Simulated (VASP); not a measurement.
Method: PBE GGA, VASP's PBE PAW potentials (set 64) (plane waves; VASP 6.6.1).

Input for VASP

### POSCAR
```
Zn36HO36
1
    4.9323206900    -8.5430313936     0.0000000000
    4.9323206900     8.5430313936     0.0000000000
    0.0000000000     0.0000000000    10.5847753959
Zn O H
36 36 1
Direct
  0.2223996370   0.1104211278   0.2478174443
  0.1112692679   0.2220700720   0.0008946737
  0.2224187758   0.1104925271   0.7529364489
  0.1127468932   0.2229579971   0.5021308287
  0.2222111254   0.4449604473   0.2474706421
  0.1111382104   0.5558628026   0.0007216889
  0.2224022246   0.4449558234   0.7529054995
  0.1102320390   0.5568132426   0.5019412852
  0.2222708077   0.7777822258   0.2514040601
  0.1114133210   0.8883768427   0.0006631293
  0.2229173471   0.7779016151   0.7515897222
  0.1102177705   0.8871435781   0.5017417135
  0.5560732339   0.1121763639   0.2524062529
  0.4457511895   0.2229017912   0.0011208590
  0.5562715088   0.1108798675   0.7521193059
  0.4434224979   0.2231087836   0.5018100028
  0.5563514641   0.4451257378   0.2490354565
  0.4454535353   0.5566084663   0.0009005146
  0.5558577574   0.4446506892   0.7521471836
  0.4434671129   0.5537545219   0.5018117224
  0.5557824522   0.7780461582   0.2522991303
  0.4449590133   0.8894396482   0.0029601724
  0.5563076315   0.7791692385   0.7520476769
  0.4444301619   0.8891274610   0.5017275451
  0.8897760858   0.1116966403   0.2522860305
  0.7783518753   0.2227268520   0.0023899841
  0.8873147669   0.1101731182   0.7529293294
  0.7782486452   0.2230863778   0.5018144348
  0.8892363647   0.4450781980   0.2512600862
  0.7786356242   0.5563388332   0.0013259684
  0.8888674543   0.4443978294   0.7513034866
  0.7787994721   0.5563384737   0.5015341163
  0.8895928610   0.7781488985   0.2513445277
  0.7780097921   0.8888550941   0.0025949446
  0.8889369496   0.7776968542   0.7513798623
  0.7780262785   0.8890002724   0.5017839681
  0.2201995130   0.1068376618   0.4367069493
  0.1112732157   0.2221765508   0.1903371076
  0.2230077407   0.1111510893   0.9417778740
  0.1099953520   0.2215231952   0.6934867242
  0.2199701454   0.4469510018   0.4362991753
  0.1109479202   0.5560967929   0.1899855609
  0.2228756359   0.4447527039   0.9417163854
  0.1113379346   0.5555505271   0.6911524977
  0.2227148070   0.7781549919   0.4408889440
  0.1111451690   0.8883239197   0.1899081975
  0.2233279247   0.7780618600   0.9408227092
  0.1114142945   0.8888466379   0.6910856232
  0.5551456836   0.1124436304   0.4422744426
  0.4450951081   0.2226929336   0.1905622748
  0.5565080917   0.1112199422   0.9414494791
  0.4449572141   0.2218791008   0.6923205512
  0.5587196390   0.4461225791   0.4379923789
  0.4449223671   0.5563906638   0.1905020014
  0.5563558177   0.4452457231   0.9409874714
  0.4450520397   0.5569130777   0.6923582958
  0.5547754361   0.7759037440   0.4422864558
  0.4451375152   0.8896873992   0.1924278719
  0.5562083204   0.7788759817   0.9413715428
  0.4449934945   0.8894121186   0.6911677545
  0.8919974449   0.1129048133   0.4426030864
  0.7784690994   0.2224894917   0.1920662802
  0.8887072478   0.1109168885   0.9420496759
  0.7779850244   0.2221981068   0.6912148391
  0.8888177497   0.4446634057   0.4408153972
  0.7786774210   0.5562516146   0.1905644009
  0.8889183132   0.4445177258   0.9407223557
  0.7778120775   0.5555721015   0.6909349653
  0.8886488475   0.7781303308   0.4408384656
  0.7781071833   0.8895869464   0.1922742414
  0.8891810097   0.7783119702   0.9407411868
  0.7780135928   0.8890081406   0.6911713709
  0.3202524607   0.3295211669   0.5490257682
```

**INCAR**
```
SYSTEM = Zn36HO36
PREC = Normal
ENCUT = 400
EDIFF = 1E-5
NELM = 100
ALGO = Fast
LREAL = Auto
LASPH = .TRUE.
ISMEAR = 0
SIGMA = 0.05
GGA = PE
LMAXMIX = 4
LWAVE = .FALSE.
LCHARG = .FALSE.
NELMIN = 4
ISYM = 0
ISPIN = 2
NUPDOWN = 1
MAGMOM = 73*0.0137
LORBIT = 10
IBRION = 2
ISIF = 2
NSW = 120
EDIFFG = -0.03
```

**KPOINTS**
```
Regular mesh
0
Gamma
  1 1 1
```

POTCAR, in this order: Zn O H (PBE.64 set). Program: vasp_gam.

The supercell is sampled at Γ alone, which is coarse: total energies, pressure and levels can be off, energies of defects by several tenths of an eV.

Q: What does the run give for the energy per atom (σ→0)?

A: 
The energy per atom (σ→0) is -4400 meV/atom.

OSZICAR:
```
...
RMM:   4    -0.321206118343E+03    0.18361E-05   -0.28796E-05  1005   0.115E-02
   8 F= -.32120612E+03 E0= -.32120612E+03  d E =-.298261E-03  mag=     1.0000
       N       E                     dE             d eps       ncg     rms          rms(c)
DAV:   1    -0.321205887456E+03    0.23272E-03   -0.22543E-01  1664   0.885E-01    0.876E-02
RMM:   2    -0.321206242393E+03   -0.35494E-03   -0.37922E-03  1568   0.127E-01    0.571E-02
RMM:   3    -0.321206279536E+03   -0.37143E-04   -0.44954E-04  1560   0.454E-02    0.310E-02
RMM:   4    -0.321206274178E+03    0.53582E-05   -0.61080E-05  1353   0.163E-02
   9 F= -.32120627E+03 E0= -.32120627E+03  d E =-.454095E-03  mag=     1.0000
```

The cell is a supercell with a defect, built from ZnO (wurtzite): H_i. The hydrogen stays in an open site with zinc as its nearest neighbour (1.84 Å) and forms no O–H bond, so this is a local minimum and not the stable O–H bonded interstitial. The total moment was held at 1 μB by NUPDOWN.
